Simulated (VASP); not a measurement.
# SrCaTe2 (CuAu-ordered zincblende type (invented)) (P-4m2) in VASP: further runs

The runs below take SrCaTe2 (CuAu-ordered zincblende type (invented)) through single point, relaxation of cell and atoms, with PBE.

All numbers are computed with VASP 6.6.1; they aren't measurements. Logs are shortened: lines on timing, memory, paths and dates and some standing lists are left out, and cuts for length are marked.

## Step 1: The cell of the first run

It takes space group P-4m2 (No. 115, tetragonal). The conventional cell has a = 5.180 Å, b = 5.180 Å, c = 7.310 Å, α = 90.00°, β = 90.00°, γ = 90.00°. Ca (site symmetry -4m2) has 4 Te at 3.10 Å within 4.1 Å. Within 4.3 Å of Sr (site symmetry -4m2) lie 4 Te at 3.24 Å. Within 4.1 Å of Te (site symmetry 2mm) lie 2 Ca at 3.10 Å and 2 Sr at 3.24 Å.

## Step 2: Single point, PBE (strain hydro of +0.005, then relaxed in part)

The input, INCAR:

```
SYSTEM = SrCaTe2
PREC = Accurate
ENCUT = 520
EDIFF = 1E-7
ISMEAR = 0
SIGMA = 0.01
LREAL = .False.
LASPH = .True.
NELM = 80
ALGO = Normal
ISIF = 2
LWAVE = .False.
LCHARG = .False.
GGA = PE
NBANDS = 24
```

The input, KPOINTS:

```
regular mesh
0
Gamma
  4 4 4
  0 0 0
```

The input, POSCAR:

```
SrCaTe2
1.0
    5.1795864002      0.0000000000      0.0000000000
    0.0000000000      5.1795864002      0.0000000000
    0.0000000000      0.0000000000      7.3101175915
Ca Sr Te
1 1 2
Direct
    0.0000000000      0.0000000000      0.0000000000
    0.5000000000      0.5000000000      0.5000000000
    0.0000000000      0.5000000000      0.2335792767
    0.5000000000      0.0000000000      0.7664207233
```

Potentials or basis: VASP PAW PBE potentials, release 64 (Ca_sv, Sr_sv, Te).

On the command line:

```sh
$ cat potpaw_PBE.64/Ca_sv/POTCAR potpaw_PBE.64/Sr_sv/POTCAR potpaw_PBE.64/Te/POTCAR > POTCAR
$ mpirun -np 1 vasp_std > vasp.out
```

OUTCAR:

```text
SYSTEM = SrCaTe2
   PREC = Accurate
   ENCUT = 520
   EDIFF = 1E-7
   ISMEAR = 0
   LREAL = .False.
   LASPH = .True.
   NELM = 80
   ISIF = 2
   GGA = PE

 ion  position               nearest neighbor table
   1  0.000  0.000  0.000-   3 3.10   4 3.10   3 3.10   4 3.10
   2  0.500  0.500  0.500-   3 3.24   4 3.24   4 3.24   3 3.24
   3  0.000  0.500  0.234-   1 3.10   1 3.10   2 3.24   2 3.24
   4  0.500  0.000  0.766-   1 3.10   1 3.10   2 3.24   2 3.24

  LATTYP: Found a simple tetragonal cell.
 ALAT       =     5.1795864002
 C/A-ratio  =     1.4113323008

  Lattice vectors:

 A1 = (   5.1795864002,   0.0000000000,   0.0000000000)
 A2 = (   0.0000000000,   5.1795864002,   0.0000000000)
 A3 = (   0.0000000000,   0.0000000000,   7.3101175915)

Analysis of symmetry for initial positions (statically):
=====================================================================
 Subroutine PRICEL returns:
 Original cell was already a primitive cell.

 Routine SETGRP: Setting up the symmetry group for a
 simple tetragonal supercell.

 Subroutine GETGRP returns: Found  8 space group operations
 (whereof  8 operations were pure point group operations)
 out of a pool of 16 trial point group operations.

The static configuration has the point symmetry D_2d.

Analysis of symmetry for dynamics (positions and initial velocities):
=====================================================================
 Subroutine PRICEL returns:
 Original cell was already a primitive cell.

 Routine SETGRP: Setting up the symmetry group for a
 simple tetragonal supercell.

 Subroutine GETGRP returns: Found  8 space group operations
 (whereof  8 operations were pure point group operations)
 out of a pool of 16 trial point group operations.

The dynamic configuration has the point symmetry D_2d.

 Subroutine INISYM returns: Found  8 space group operations
 (whereof  8 operations are pure point group operations),
 and found     1 'primitive' translations

----------------------------------------------------------------------------------------

                                     Primitive cell

  volume of cell :     196.1167

  direct lattice vectors                    reciprocal lattice vectors
     5.179586400  0.000000000  0.000000000     0.193065608  0.000000000  0.000000000
     0.000000000  5.179586400  0.000000000     0.000000000  0.193065608  0.000000000
[... 81 lines left out ...]
   NELM   =     80;   NELMIN=  2; NELMDL= -5     # of ELM steps
   EDIFF  = 0.1E-06   stopping-criterion for ELM
   LREAL  =      F    real-space projection
   EDIFFG = 0.1E-05   stopping-criterion for IOM
   NSW    =      0    number of steps for IOM
   IBRION =     -1    ionic relax: 0-MD 1-quasi-New 2-CG
   NFREE  =      0    steps in history (QN), initial steepest desc. (CG)
   ISIF   =      2    stress and relaxation
   ISYM   =      2    0-nonsym 1-usesym 2-fastsym
   POTIM  = 0.5000    time-step for ionic-motion
   TEBEG  =    0.0;   TEEND  =   0.0 temperature during run
   PSTRESS=    0.0 pullay stress
   NELECT =      32.0000    total number of electrons
   NUPDOWN=      -1.0000    fix difference up-down
   EMIN   =  10.00;   EMAX   =-10.00  energy-range for DOS
   EFERMI =   0.00;   METHOD = LEGACY
   ISMEAR =     0;   SIGMA  =   0.01  broadening in eV -4-tet -1-fermi 0-gaus
   EFERMI_NEDOS =   21; number of points for ismear=-14 and -15
   IALGO  =     38    algorithm
   IMIX   =      4    mixing-type and parameters
     AMIX     =   0.40;   BMIX     =  1.00
     AMIX_MAG =   1.60;   BMIX_MAG =  1.00
  volume/ion in A,a.u.               =      49.03       330.87
  Fermi-wavevector in a.u.,A,eV,Ry     =   0.894582  1.690514 10.888420  0.800276
  Thomas-Fermi vector in A             =   2.016805
   LORBIT       =      0    0 simple, 1 ext, 2 COOP (PROOUT), +10 PAW based schemes
   GGA     = PE    functional components
   LHFCALC =     F    Hartree Fock is set to
   AEXX    =    0.0000 exact exchange contribution
   IVDW    =     0    specifies the selected vdW correction
   LEPSILON=     F    determine dielectric tensor
   LRPA    =     F    only Hartree local field effects (RPA)
 non-spin polarized calculation
 Gauss-broadening in eV      SIGMA  =   0.01
  energy-cutoff  :      520.00
  volume of cell :      196.12
 maximum number of plane-waves:      5327
 NGX is ok and might be reduce to    40
   NGX = 19   NGY = 19   NGZ = 27

 number of electron      32.0000002 magnetization

 Free energy of the ion-electron system (eV)
  ---------------------------------------------------
  ext. energy  EPLUGINS =         0.00000000
  ---------------------------------------------------
  free energy    TOTEN  =       -15.58981658 eV

  energy without entropy =      -15.58981658  energy(sigma->0) =      -15.58981658

 E-fermi :   0.4253     XC(G=0):  -7.0338

 val. band max:        0.3277218380   @ k =   0.5000   0.5000   0.0000
 cond. band min:       3.0565100114   @ k =   0.0000   0.0000   0.0000
 fundamental gap:      2.7287881734
 Fermi energy:         0.4253138987

 k-point     1 :       0.0000    0.0000    0.0000
  band No.  band energies     occupation
      1     -39.7369      2.00000
      2     -34.0414      2.00000
      3     -20.7593      2.00000
      4     -20.7316      2.00000
      5     -20.7316      2.00000
      6     -16.0564      2.00000
[... 475 lines left out ...]
     23       5.5987      0.00000
     24       5.7010      0.00000

------------------------ aborting loop because EDIFF is reached ----------------------------------------

  FORCE on cell =-STRESS in cart. coord.  units (eV):
  Direction    XX          YY          ZZ          XY          YZ          ZX
  --------------------------------------------------------------------------------------
  -------------------------------------------------------------------------------------
  Total       -0.3310869     -0.3310869     -0.3475856      0.0000000      0.0000000     -0.0000000
  in kB       -2.7048183     -2.7048183     -2.8396043      0.0000000      0.0000000     -0.0000000
  external PRESSURE =      -2.7497470 kB  Pullay stress =       0.0000000 kB

 VOLUME and BASIS-vectors are now :
 -----------------------------------------------------------------------------
  energy-cutoff  :      520.00
  volume of cell :      196.12
      direct lattice vectors                 reciprocal lattice vectors
     5.179586400  0.000000000  0.000000000     0.193065608  0.000000000  0.000000000
     0.000000000  5.179586400  0.000000000     0.000000000  0.193065608  0.000000000
     0.000000000  0.000000000  7.310117592     0.000000000  0.000000000  0.136796705

 POSITION                                       TOTAL-FORCE (eV/Angst)
 -----------------------------------------------------------------------------------
      0.00000      0.00000      0.00000         0.000000     -0.000000      0.000000
      2.58979      2.58979      3.65506        -0.000000      0.000000      0.000000
      0.00000      2.58979      1.70749        -0.000000     -0.000000     -0.002163
      2.58979      0.00000      5.60263        -0.000000     -0.000000      0.002163
 -----------------------------------------------------------------------------------
    total drift:                                0.000000      0.000000     -0.000000

  FREE ENERGIE OF THE ION-ELECTRON SYSTEM (eV)
  ---------------------------------------------------
  free  energy   TOTEN  =       -15.5898165824 eV

  energy  without entropy=      -15.5898165824  energy(sigma->0) =      -15.58981658
```

OSZICAR:

```text
N       E                     dE             d eps       ncg     rms          rms(c)
DAV:   1     0.210158638733E+03    0.21016E+03   -0.13166E+04   872   0.111E+03
DAV:   2     0.351578793660E+00   -0.20981E+03   -0.19970E+03  1032   0.256E+02
DAV:   3    -0.152600864289E+02   -0.15612E+02   -0.15514E+02  1416   0.595E+01
DAV:   4    -0.161244835369E+02   -0.86440E+00   -0.86199E+00  1408   0.127E+01
DAV:   5    -0.161471134424E+02   -0.22630E-01   -0.22629E-01  1264   0.144E+00    0.141E+01
DAV:   6    -0.156251130582E+02    0.52200E+00   -0.89519E-01  1128   0.314E+00    0.870E+00
DAV:   7    -0.155774580330E+02    0.47655E-01   -0.90840E-01  1192   0.365E+00    0.147E+00
DAV:   8    -0.155840962758E+02   -0.66382E-02   -0.12268E-01  1152   0.117E+00    0.376E-01
DAV:   9    -0.155866458008E+02   -0.25495E-02   -0.70546E-03  1256   0.321E-01    0.182E-01
DAV:  10    -0.155883884244E+02   -0.17426E-02   -0.92366E-04  1152   0.138E-01    0.831E-02
DAV:  11    -0.155896759523E+02   -0.12875E-02   -0.14115E-03   968   0.144E-01    0.598E-02
DAV:  12    -0.155897559718E+02   -0.80020E-04   -0.61840E-05  1328   0.273E-02    0.362E-02
DAV:  13    -0.155898135614E+02   -0.57590E-04   -0.98215E-05   976   0.327E-02    0.185E-02
DAV:  14    -0.155898148852E+02   -0.13238E-05   -0.22132E-06  1040   0.542E-03    0.104E-02
DAV:  15    -0.155898162645E+02   -0.13794E-05   -0.11246E-06   912   0.401E-03    0.203E-03
DAV:  16    -0.155898166125E+02   -0.34793E-06   -0.26920E-07   944   0.211E-03    0.247E-03
DAV:  17    -0.155898165824E+02    0.30051E-07   -0.36694E-08   848   0.862E-04
   1 F= -.15589817E+02 E0= -.15589817E+02  d E =-.382054E-45
```

stdout:

```text
POSCAR found type information on POSCAR CaSrTe
 POSCAR found :  3 types and       4 ions
 scaLAPACK will be used
 LDA part: xc-table for (Slater+PW92), standard interpolation
 POSCAR, INCAR and KPOINTS ok, starting setup
 FFT: planning ... GRIDC
 FFT: planning ... GRID_SOFT
 FFT: planning ... GRID
 WAVECAR not read
 entering main loop
```

Wall time 61 s (1 thread of Intel Xeon 6975P-C (Granite Rapids), shared host); peak memory 0.32 GiB.

Results:

```yaml
Free_energy: -15.5898 eV
Pressure: -0.3 GPa
Band_gap_on_the_k_mesh: 2.73 eV (least direct gap 2.85 eV)
```

Forces on the atoms (eV/Å):
```
Ca   0.000  0.000  0.000
Sr   0.000  0.000  0.000
Te   0.000  0.000 -0.002
Te   0.000  0.000  0.002
```

Caveat: the cell differs from its parent crystal (strain hydro of +0.005, then relaxed in part); spin-orbit coupling is left out, which moves the levels of the heavy elements.

## Step 3: Single point, PBE

This run uses another cell than the first one, of 48.32 Å³/atom.

The input, INCAR:

```
ALGO     = Normal         # electronic algorithm
EDIFF    = 1E-6           # SCF threshold, eV
ENCUT    = 520            # plane-wave cutoff, eV
GGA      = PE             # functional
ISIF     = 2              # what is computed and relaxed
ISMEAR   = 0              # smearing method
LASPH    = T              # aspherical terms in the spheres
LCHARG   = F              # write CHGCAR
LREAL    = F              # projectors in reciprocal space
LWAVE    = F              # write WAVECAR
NBANDS   = 24             # bands
NELM     = 60             # most SCF steps
PREC     = Accurate       # precision mode
SIGMA    = 0.02           # smearing width, eV
```

The input, KPOINTS:

```
k-points
0
Gamma
  6 6 4
```

The input, POSCAR:

```
SrCaTe2
1.0
    5.1538828865      0.0000000000      0.0000000000
    0.0000000000      5.1538828865      0.0000000000
    0.0000000000      0.0000000000      7.2760965481
Ca Sr Te
1 1 2
Direct
    0.0000000000      0.0000000000      0.0000000000
    0.5000000000      0.5000000000      0.5000000000
    0.0000000000      0.5000000000      0.2333782353
    0.5000000000      0.0000000000      0.7666217647
```

Potentials or basis: VASP PAW PBE potentials, release 64 (Ca_sv, Sr_sv, Te).

On the command line:

```sh
$ cat potpaw_PBE.64/Ca_sv/POTCAR potpaw_PBE.64/Sr_sv/POTCAR potpaw_PBE.64/Te/POTCAR > POTCAR
$ mpirun -np 1 vasp_std > vasp.out
```

Run time: 90 s. Hardware: 1 thread of Intel Xeon 6975P-C (Granite Rapids), shared host; peak memory 0.37 GiB.

Results (log left out):

* Free energy: -15.5925 eV
* Pressure: 0.1 GPa
* Band gap on the k mesh: 2.76 eV (least direct gap 2.88 eV)

Levels at points of the mesh, in eV from the valence-band top:
| k point | band 14 | band 15 | band 16 | band 17 | band 18 | band 19 |
| --- | --- | --- | --- | --- | --- | --- |
| (0.00, 0.00, 0.00) | -0.20 | -0.12 | -0.12 | 2.76 | 2.99 | 4.05 |
| (0.50, 0.00, 0.00) | -0.45 | -0.21 | -0.06 | 3.95 | 4.03 | 4.22 |
| (0.50, 0.50, 0.00) | -0.18 | -0.18 | 0.00 | 3.01 | 3.01 | 3.82 |
| (0.00, 0.00, 0.50) | -0.32 | -0.09 | -0.09 | 3.51 | 3.68 | 4.39 |
| (0.50, 0.00, 0.50) | -0.18 | -0.08 | -0.07 | 4.01 | 4.31 | 4.47 |
| (0.50, 0.50, 0.50) | -0.68 | -0.22 | -0.22 | 3.21 | 3.21 | 4.03 |

Caveat: spin-orbit coupling is left out, which moves the levels of the heavy elements. A k mesh can miss the band edges.

## Step 4: Relaxation of cell and atoms, PBE

This run uses another cell than the first one, of 48.32 Å³/atom.

The input, INCAR:

```
PREC = Accurate
ENCUT = 600
EDIFF = 1E-6
ISMEAR = 0
SIGMA = 0.02
LREAL = False
LASPH = True
NELM = 60
ALGO = Normal
ISIF = 3
LWAVE = False
LCHARG = False
GGA = PE
IBRION = 2
NSW = 100
EDIFFG = -0.005
```

The input, KPOINTS:

```
regular mesh
0
Gamma
  6 6 4
```

POSCAR is that of step 3.

On the command line:

```sh
$ cat potpaw_PBE.64/Ca_sv/POTCAR potpaw_PBE.64/Sr_sv/POTCAR potpaw_PBE.64/Te/POTCAR > POTCAR
$ mpirun -np 1 vasp_std > vasp.out
```

It took 2.4 min on 1 thread of Intel Xeon 6975P-C (Granite Rapids), shared host; peak memory 0.45 GiB.

Results (log left out):

```yaml
Free_energy: -15.5929 eV
Relaxed_volume: 48.44 Å³/atom
Relaxed_cell: a = 5.159 Å, b = 5.159 Å, c = 7.282 Å, α = 90.00°, β = 90.00°, γ = 90.00°
Space_group_after_relaxing_to_0.1_Å: P-4m2 (No. 115)
Energy_gained_by_relaxing: 0.0 meV/atom
Ionic_steps: 2
Pressure_after_relaxing: 0.0 GPa
Band_gap_on_the_k_mesh: 2.75 eV (least direct gap 2.88 eV)
```

Final structure:
```yaml
crystal:
  lattice:
    - [5.15858, 0.00000, 0.00000]
    - [0.00000, 5.15858, 0.00000]
    - [0.00000, 0.00000, 7.28158]
  atoms:
    - { symbol: Ca, position: [0.00000, 0.00000, 0.00000] }
    - { symbol: Sr, position: [0.50000, 0.50000, 0.50000] }
    - { symbol: Te, position: [0.00000, 0.50000, 0.23338] }
    - { symbol: Te, position: [0.50000, 0.00000, 0.76662] }
```

Levels at points of the mesh, in eV from the valence-band top:
```
           k point  band 12  band 13  band 14  band 15  band 16  band 17  band 18  band 19  band 20
(0.00, 0.00, 0.00)    -0.27    -0.27    -0.20    -0.12    -0.12     2.75     2.99     4.04     4.49
(0.50, 0.00, 0.00)    -0.84    -0.51    -0.44    -0.21    -0.06     3.95     4.03     4.22     4.30
(0.50, 0.50, 0.00)    -1.20    -0.32    -0.18    -0.18     0.00     3.01     3.01     3.81     4.22
(0.00, 0.00, 0.50)    -0.86    -0.31    -0.31    -0.08    -0.08     3.50     3.68     4.39     4.61
(0.50, 0.00, 0.50)    -1.20    -0.22    -0.18    -0.08    -0.07     4.01     4.31     4.47     4.56
(0.50, 0.50, 0.50)    -0.79    -0.68    -0.68    -0.22    -0.22     3.21     3.21     4.03     4.47
```

Caveat: spin-orbit coupling is left out, which moves the levels of the heavy elements. A k mesh can miss the band edges.

## Step 5: The runs side by side

| task | cell | k mesh | cutoff (eV) | smearing | gap on the mesh (eV) | pressure (GPa) |
| --- | --- | --- | --- | --- | --- | --- |
| single point | a = 5.180, b = 5.180, c = 7.310 Å, 4 atoms, atomic positions A | 4 × 4 × 4 | 520 | gaussian 0.01 eV | 2.73 | -0.3 |
| single point | a = 5.154, b = 5.154, c = 7.276 Å, 4 atoms, atomic positions B | 6 × 6 × 4 | 520 | gaussian 0.02 eV | 2.76 | 0.1 |
| relaxation of cell and atoms | relaxed from a = 5.154, b = 5.154, c = 7.276 Å, 4 atoms, atomic positions B | 6 × 6 × 4 | 600 | gaussian 0.02 eV | 2.75 | 0.0 |

Alike in all rows: level PBE; potentials or basis VASP PAW PBE potentials, release 64 (Ca_sv, Sr_sv, Te); no spin polarisation.

Caveats: spin-orbit coupling is left out, which moves the levels of the heavy elements.

Absolute energies hang on the potentials; compare differences alone.
